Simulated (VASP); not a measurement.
Computed with PBEsol GGA, VASP's PBE PAW potentials (set 64) (plane waves; VASP).

VASP input:

**INCAR**
```
SYSTEM=YMnNi4
PREC=Accurate; ENCUT=300; LREAL=.FALSE.
LASPH=.TRUE.
EDIFF=1E-6; NELM=100; ALGO=Normal
LMAXMIX=4
ISMEAR=0; SIGMA=0.136
GGA=PS
ISPIN=2
ISIF=2
LWAVE=.FALSE.; LCHARG=.FALSE.; LORBIT=11
```

File KPOINTS:
```
Automatic mesh
0
Gamma
6 6 6
0 0 0
```

**POSCAR**
```
YMnNi4
4.9108070
  0.0000000000   0.7071067953   0.7071067953
  0.7071067953   0.0000000000   0.7071067953
  0.7071067953   0.7071067953   0.0000000000
Y Mn Ni
1 1 4
Cartesian
  0.0000000000   0.0000000000   0.0000000000
  0.3535533976   0.3535533976   0.3535533976
  0.5314331831   0.5314331831   0.8827804075
  0.5314331831   0.8827804075   0.5314331831
  0.8827804075   0.8827804075   0.8827804075
  0.8827804075   0.5314331831   0.5314331831
```

File KPOINTS_OPT:
```
k-points along high-symmetry lines
10
Line-mode
Reciprocal
  0.000000   0.000000   0.000000 ! GAMMA
 -0.500000  -0.500000   0.000000 ! X

 -0.500000  -0.500000   0.000000 ! X
 -0.375000  -0.375000   0.250000 ! U

 -0.375000   0.000000   0.375000 ! K
  0.000000   0.000000   0.000000 ! GAMMA

  0.000000   0.000000   0.000000 ! GAMMA
  0.000000   0.000000   0.500000 ! L

  0.000000   0.000000   0.500000 ! L
 -0.500000  -0.250000   0.250000 ! W

 -0.500000  -0.250000   0.250000 ! W
 -0.500000  -0.500000   0.000000 ! X
```

POTCAR, in this order: Y_sv Mn_pv Ni (PBE.64 set). Program: vasp_std. The INCAR's line for the spin-polarised start is left out here.

At this cut-off the stress carries a Pulay error, which pulls relaxed volumes low. The run has a spin-polarised start. Other spin orders were not tried in this run.

### Question
Estimate the energy per atom (σ→0), cell moment, pressure, largest force, band gap (over mesh and band path).

### Answer

```json
{
  "energy per atom (σ→0)": "-7.074 eV/atom",
  "cell_moment": "5.49 μB",
  "band gap (over mesh and band path)": "none (metal, semimetal or under 0.01 eV)",
  "pressure": "-7.18 GPa",
  "largest_force": "0.077 eV/Å"
}
```

File OSZICAR:
```
...
DAV:  19    -0.424724125843E+02    0.80279E-05   -0.32212E-05  3696   0.679E-02    0.231E-02
DAV:  20    -0.424724138114E+02   -0.12271E-05   -0.11132E-05  2800   0.228E-02    0.159E-02
DAV:  21    -0.424724134794E+02    0.33196E-06   -0.49393E-07  1592   0.695E-03
   1 F= -.42472413E+02 E0= -.42443535E+02  d E =-.577569E-01  mag=     5.4870
       N       E                     dE             ncg
       N       E                     dE             ncg
       N       E                     dE             ncg
       N       E                     dE             ncg
```

The structure comes from a computed database's YMnNi4 entry; how it stands against other phases isn't given here. The cell was not relaxed at this level.
